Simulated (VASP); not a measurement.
The cell holds one Sr (fcc) (111) slab, with vacuum along c, ions free to move until forces fall under 0.03 eV/Å, no reconstruction beyond this cell, dipole correction on.

```
CELL_PARAMETERS angstrom
      4.25634     0.00000     0.00000
     -2.12817     3.68610     0.00000
      0.00000     0.00000    28.75161
ATOMIC_POSITIONS crystal
  Sr 0.00000 0.00000 0.31969
  Sr 0.66667 0.33333 0.43825
  Sr 0.33333 0.66667 0.56175
  Sr 0.00000 0.00000 0.68031
```

Calculation: PBE GGA, VASP's PBE PAW potentials (set 64) (plane waves; VASP). Numerical set-up: 400 eV cut-off, 8×8×1 Γ-centred mesh, first-order Methfessel-Paxton smearing of 0.10 eV, potentials Sr_sv.

Slab and bulk use different k-meshes, so the surface energy is good to a few per cent at best.

Question: Predict its surface energy, work function, band gap (on the k-mesh).

Answer: 
```yaml
surface_energy: 0.34 J/m²
work_function: 2.59 eV
band gap (on the k-mesh): none (metal, semimetal or under 0.01 eV)
```

The cell is a thin slab with vacuum, built from Sr (fcc): (111) face.
